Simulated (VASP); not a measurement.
SrOsO₃ (space group Pm-3m): computed properties

All values below come from PBEsol GGA, VASP's PBE PAW potentials (set 64) (plane waves; VASP).

* **space group**: Pm-3m (221)
* **cell**: a = b = c = 3.9464 Å, α = β = γ = 90.00°
* **volume per atom**: 12.29 Å³/atom
* **band gap (over mesh and band path)**: none (metal, semimetal or under 0.01 eV)
* **cell moment**: 0.75 μB
* **density**: 8.80 g/cm³

Space group Pm-3m (No. 221); a = 3.946 Å, b = 3.946 Å, c = 3.946 Å, α = 90.00°, β = 90.00°, γ = 90.00°

```csv
atom,site,symmetry,x,y,z
Sr,1a,m-3m,0.0000,0.0000,0.0000
Os,1b,m-3m,0.5000,0.5000,0.5000
O,3c,4/mm.m,0.0000,0.5000,0.5000
```

The run has a spin-polarised start. Other spin orders were not tried in this run. Unless said otherwise, spin-orbit coupling is left out, though it shifts the bands of the heavy elements here.

The structure comes from a computed database's SrOsO3 entry (Pm-3m); how it stands against other phases isn't given here. It was relaxed first. Symmetry was kept, so distortions that lower it aren't found.
